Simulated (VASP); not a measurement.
Computed with PBEsol GGA, VASP's PBE PAW potentials (set 64) (plane waves; VASP).

A VASP calculation is set up with these files.

**POSCAR**
```
ZnF2
1
    4.6237084696     0.0000000000     0.0000000000
    0.0000000000     4.6237084696     0.0000000000
    0.0000000000     0.0000000000     3.0759912606
Zn F
2 4
Direct
  0.0000000000   0.0000000000   1.0000000000
  0.5000000000   0.5000000000   0.5000000000
  0.3035869626   0.3035869626   0.0000000000
  0.8035869626   0.1964130374   0.5000000000
  0.1964130374   0.8035869626   0.5000000000
  0.6964130374   0.6964130374   1.0000000000
```

KPOINTS:
```
Automatic mesh
0
G
5 5 7
```

### INCAR
```
SYSTEM=ZnF2
PREC=Accurate; ENCUT=520; LREAL=.FALSE.
LASPH=.TRUE.
EDIFF=1E-7; NELM=100; ALGO=Normal
LMAXMIX=4
ISMEAR=0; SIGMA=0.05
GGA=PS
IBRION=2; NSW=30; ISIF=4
EDIFFG=-0.01
LWAVE=.FALSE.; LCHARG=.FALSE.
```

POTCAR, in this order: Zn F (PBE.64 set). Program: vasp_std.

Output

OUTCAR:
```
 ion  position               nearest neighbor table
   1  0.000  0.000  0.000-   3 1.99   6 1.99   5 2.00   4 2.00   4 2.00   5 2.00
   2  0.500  0.500  0.500-   4 1.99   5 1.99   3 2.00   6 2.00   3 2.00   6 2.00
   3  0.304  0.304  0.000-   1 1.99   2 2.00   2 2.00
   4  0.804  0.196  0.500-   2 1.99   1 2.00   1 2.00
   5  0.196  0.804  0.500-   2 1.99   1 2.00   1 2.00
   6  0.696  0.696  0.000-   1 1.99   2 2.00   2 2.00
  LATTYP: Found a simple tetragonal cell.
 ALAT       =     4.6237084696
 C/A-ratio  =     0.6652649666
 Subroutine PRICEL returns:
 Original cell was already a primitive cell.
 Subroutine GETGRP returns: Found 16 space group operations
The static configuration has the point symmetry D_2h.
 The point group associated with its full space group is D_4h.
The dynamic configuration has the point symmetry D_2h.
 Subroutine INISYM returns: Found 16 space group operations
 Subroutine IBZKPT returns following result:
 Found     24 irreducible k-points:

 Following reciprocal coordinates:
            Coordinates               Weight
  0.000000  0.000000  0.000000      1.000000
  0.200000  0.000000  0.000000      4.000000
  0.400000  0.000000  0.000000      4.000000
  0.200000  0.200000  0.000000      4.000000
  0.400000  0.200000  0.000000      8.000000
  0.400000  0.400000  0.000000      4.000000
  0.000000  0.000000  0.142857      2.000000
  0.200000  0.000000  0.142857      8.000000
  0.400000  0.000000  0.142857      8.000000
  0.200000  0.200000  0.142857      8.000000
  0.400000  0.200000  0.142857     16.000000
  0.400000  0.400000  0.142857      8.000000
  0.000000  0.000000  0.285714      2.000000
  0.200000  0.000000  0.285714      8.000000
  0.400000  0.000000  0.285714      8.000000
  0.200000  0.200000  0.285714      8.000000
  0.400000  0.200000  0.285714     16.000000
  0.400000  0.400000  0.285714      8.000000
  0.000000  0.000000  0.428571      2.000000
  0.200000  0.000000  0.428571      8.000000
  0.400000  0.000000  0.428571      8.000000
  0.200000  0.200000  0.428571      8.000000
  0.400000  0.200000  0.428571     16.000000
  0.400000  0.400000  0.428571      8.000000
   k-points           NKPTS =     24   k-points in BZ     NKDIM =     24   number of bands    NBANDS=     31
   number of dos      NEDOS =    301   number of ions     NIONS =      6
   total plane-waves  NPLWV =  31104
   dimension x,y,z NGX =    36 NGY =   36 NGZ =   24
   dimension x,y,z NGXF=    72 NGYF=   72 NGZF=   48
   ions per type =               2   4
   PREC   = accura    normal or accurate (medium, high low for compatibility)
   ISTART =      0    job   : 0-new  1-cont  2-samecut
   ICHARG =      2    charge: 1-file 2-atom 10-const
   ISPIN  =      1    spin polarized calculation?
   LNONCOLLINEAR =      F non collinear calculations
   LSORBIT =      F    spin-orbit coupling
   INIWAV =      1    electr: 0-lowe 1-rand  2-diag
   ENCUT  =  520.0 eV  38.22 Ry    6.18 a.u.   8.60  8.60  5.72*2*pi/ulx,y,z
   NELM   =    100;   NELMIN=  2; NELMDL= -5     # of ELM steps
   EDIFF  = 0.1E-06   stopping-criterion for ELM
   LREAL  =      F    real-space projection
   NLSPLINE    = F    spline interpolate recip. space projectors
   LMAXMIX     =    4 max onsite mixed and CHGCAR
   VOSKOWN=      0    Vosko Wilk Nusair interpolation
   EDIFFG = -.1E-01   stopping-criterion for IOM
   NSW    =     30    number of steps for IOM
   NBLOCK =      1;   KBLOCK =     30    inner block; outer block
   IBRION =      2    ionic relax: 0-MD 1-quasi-New 2-CG
   NFREE  =      1    steps in history (QN), initial steepest desc. (CG)
   ISIF   =      4    stress and relaxation
   ISYM   =      2    0-nonsym 1-usesym 2-fastsym
   TEIN   =    0.0    initial temperature
   TEBEG  =    0.0;   TEEND  =   0.0 temperature during run
...
```

### OSZICAR
```
       N       E                     dE             d eps       ncg     rms          rms(c)
DAV:   1     0.608862179747E+03    0.60886E+03   -0.27944E+04  1504   0.232E+03
DAV:   2     0.402673705873E+02   -0.56859E+03   -0.54480E+03  1658   0.551E+02
DAV:   3    -0.253074625227E+02   -0.65575E+02   -0.65226E+02  1712   0.196E+02
DAV:   4    -0.267534508344E+02   -0.14460E+01   -0.14444E+01  1733   0.314E+01
DAV:   5    -0.267665336140E+02   -0.13083E-01   -0.13082E-01  1719   0.295E+00    0.157E+01
DAV:   6    -0.245414517805E+02    0.22251E+01   -0.64625E+00  2441   0.438E+01    0.102E+01
DAV:   7    -0.246291477913E+02   -0.87696E-01   -0.18736E+00  1502   0.987E+00    0.588E+00
DAV:   8    -0.246443476874E+02   -0.15200E-01   -0.58726E-01  2311   0.174E+01    0.162E+00
DAV:   9    -0.245967233423E+02    0.47624E-01   -0.16287E-01  2561   0.131E+01    0.278E-01
DAV:  10    -0.245998117866E+02   -0.30884E-02   -0.52404E-02  2238   0.318E+00    0.208E-01
DAV:  11    -0.245994640562E+02    0.34773E-03   -0.51524E-03  2305   0.133E+00    0.785E-02
DAV:  12    -0.245995567241E+02   -0.92668E-04   -0.13753E-03  1588   0.284E-01    0.427E-02
DAV:  13    -0.245995168262E+02    0.39898E-04   -0.12629E-04  2047   0.191E-01    0.828E-03
DAV:  14    -0.245995176382E+02   -0.81198E-06   -0.14641E-05  2271   0.728E-02    0.543E-03
DAV:  15    -0.245995175507E+02    0.87512E-07   -0.44865E-06  1925   0.527E-02    0.427E-03
DAV:  16    -0.245995173147E+02    0.23595E-06   -0.21824E-06  1740   0.113E-02    0.596E-04
DAV:  17    -0.245995173244E+02   -0.96697E-08   -0.52154E-08   919   0.550E-03
   1 F= -.24599517E+02 E0= -.24599517E+02  d E =-.245995E+02
       N       E                     dE             d eps       ncg     rms          rms(c)
DAV:   1    -0.246051805584E+02   -0.56632E-02   -0.11163E+00  1502   0.814E+00    0.642E-01
DAV:   2    -0.246051663457E+02    0.14213E-04   -0.45112E-02  1775   0.193E+00    0.371E-01
DAV:   3    -0.246029211153E+02    0.22452E-02   -0.15295E-03  2288   0.561E-01    0.947E-02
DAV:   4    -0.246028426720E+02    0.78443E-04   -0.67136E-04  1865   0.229E-01    0.228E-02
DAV:   5    -0.246028457496E+02   -0.30775E-05   -0.76210E-05  1621   0.883E-02    0.773E-03
DAV:   6    -0.246028451303E+02    0.61926E-06   -0.63386E-06  1754   0.306E-02    0.311E-03
DAV:   7    -0.246028452325E+02   -0.10217E-06   -0.33683E-07  1584   0.789E-03    0.135E-03
DAV:   8    -0.246028452717E+02   -0.39180E-07   -0.60798E-08  1122   0.257E-03
   2 F= -.24602845E+02 E0= -.24602845E+02  d E =-.332795E-02
       N       E                     dE             d eps       ncg     rms          rms(c)
DAV:   1    -0.246053158039E+02   -0.24706E-02   -0.79451E-01  1488   0.686E+00    0.541E-01
DAV:   2    -0.246053159527E+02   -0.14882E-06   -0.32088E-02  1789   0.163E+00    0.312E-01
DAV:   3    -0.246037240880E+02    0.15919E-02   -0.10959E-03  2288   0.474E-01    0.798E-02
DAV:   4    -0.246036677988E+02    0.56289E-04   -0.47306E-04  1835   0.193E-01    0.192E-02
DAV:   5    -0.246036701800E+02   -0.23812E-05   -0.54929E-05  1593   0.794E-02    0.668E-03
DAV:   6    -0.246036696569E+02    0.52311E-06   -0.57440E-06  1726   0.357E-02    0.287E-03
DAV:   7    -0.246036697236E+02   -0.66731E-07   -0.32303E-07  1583   0.882E-03
   3 F= -.24603670E+02 E0= -.24603670E+02  d E =-.415240E-02
       N       E                     dE             d eps       ncg     rms          rms(c)
DAV:   1    -0.246036764757E+02   -0.68188E-05   -0.22360E-03  1488   0.364E-01    0.286E-02
DAV:   2    -0.246036766878E+02   -0.21208E-06   -0.90613E-05  1789   0.874E-02    0.164E-02
DAV:   3    -0.246036723237E+02    0.43641E-05   -0.30530E-06  2260   0.258E-02    0.434E-03
DAV:   4    -0.246036721541E+02    0.16961E-06   -0.13167E-06  1864   0.105E-02    0.102E-03
DAV:   5    -0.246036721584E+02   -0.43392E-08   -0.13144E-07   957   0.470E-03
   4 F= -.24603672E+02 E0= -.24603672E+02  d E =-.415483E-02
       N       E                     dE             d eps       ncg     rms          rms(c)
DAV:   1    -0.246040508212E+02   -0.37867E-03   -0.42550E-02  1488   0.160E+00    0.137E-01
DAV:   2    -0.246039389240E+02    0.11190E-03   -0.11296E-03  1762   0.344E-01    0.813E-02
DAV:   3    -0.246038299458E+02    0.10898E-03   -0.67638E-05  2205   0.116E-01    0.130E-02
DAV:   4    -0.246038289876E+02    0.95820E-06   -0.16456E-05  1602   0.341E-02    0.425E-03
DAV:   5    -0.246038290705E+02   -0.82926E-07   -0.72315E-07  1719   0.172E-02
   5 F= -.24603829E+02 E0= -.24603829E+02  d E =-.156912E-03
       N       E                     dE             d eps       ncg     rms          rms(c)
DAV:   1    -0.246047244372E+02   -0.89545E-03   -0.14543E-01  1488   0.296E+00    0.253E-01
DAV:   2    -0.246043408702E+02    0.38357E-03   -0.38593E-03  1762   0.635E-01    0.150E-01
DAV:   3    -0.246039682720E+02    0.37260E-03   -0.23200E-04  2221   0.214E-01    0.241E-02
DAV:   4    -0.246039649249E+02    0.33471E-05   -0.55997E-05  1633   0.634E-02    0.785E-03
DAV:   5    -0.246039652436E+02   -0.31873E-06   -0.24798E-06  1743   0.294E-02    0.291E-03
DAV:   6    -0.246039653177E+02   -0.74083E-07   -0.47155E-07  1572   0.113E-02
   6 F= -.24603965E+02 E0= -.24603965E+02  d E =-.293159E-03
```

### OUTCAR
```
------------------------ aborting loop because EDIFF is reached ----------------------------------------
  FORCE on cell =-STRESS in cart. coord.  units (eV):
  Direction    XX          YY          ZZ          XY          YZ          ZX
  --------------------------------------------------------------------------------------
  Total        3.2712827      3.2712827      3.2856544      0.0000000      0.0000000      0.0000000
  in kB       79.7007978     79.7007978     80.0509474      0.0000000      0.0000000      0.0000000
  external PRESSURE =      79.8175143 kB  Pullay stress =       0.0000000 kB
  volume of cell :       65.76
      direct lattice vectors                 reciprocal lattice vectors
     4.602621228 -0.000000000  0.000000000     0.217267498  0.000000000  0.000000000
     0.000000000  4.602621228  0.000000000     0.000000000  0.217267498  0.000000000
     0.000000000  0.000000000  3.104241581     0.000000000  0.000000000  0.322139877
 POSITION                                       TOTAL-FORCE (eV/Angst)
 -----------------------------------------------------------------------------------
      4.60262     -0.00000      0.00000         0.000000      0.000000      0.000000
      2.30131      2.30131      1.55212         0.000000      0.000000      0.000000
      1.39307      1.39307      0.00000         0.001389      0.001389      0.000000
      3.69438      0.90824      1.55212         0.001389     -0.001389      0.000000
      0.90824      3.69438      1.55212        -0.001389      0.001389      0.000000
      3.20955      3.20955      0.00000        -0.001389     -0.001389      0.000000
 -----------------------------------------------------------------------------------
    total drift:                                0.000000      0.000000     -0.000000
  FREE ENERGIE OF THE ION-ELECTRON SYSTEM (eV)
  ---------------------------------------------------
  free  energy   TOTEN  =       -24.6039653177 eV

  energy  without entropy=      -24.6039653177  energy(sigma->0) =      -24.60396532

 reached required accuracy - stopping structural energy minimisation
```
(Selected blocks of OUTCAR.)

**CONTCAR**
```
ZnF2
   1.00000000000000
     4.6026212276044705   -0.0000000000000000    0.0000000000000000
     0.0000000000000000    4.6026212276044705    0.0000000000000000
     0.0000000000000000    0.0000000000000000    3.1042415809374844
  Zn              F
     2     4
Direct
     1.0000000000000000    0.0000000000000000    0.0000000000000000
     0.5000000000000000    0.5000000000000000    0.5000000000000000
     0.3026686799245365    0.3026686799245365    0.0000000000000000
     0.8026686799245365    0.1973313200754634    0.5000000000000000
     0.1973313200754634    0.8026686799245365    0.5000000000000000
     0.6973313200754635    0.6973313200754635    0.0000000000000000
```

The compound is ZnF2 in the rutile structure. This cell is one point of a volume scan, at 0.94 of the reference volume. Symmetry was kept, so distortions that lower it aren't found.
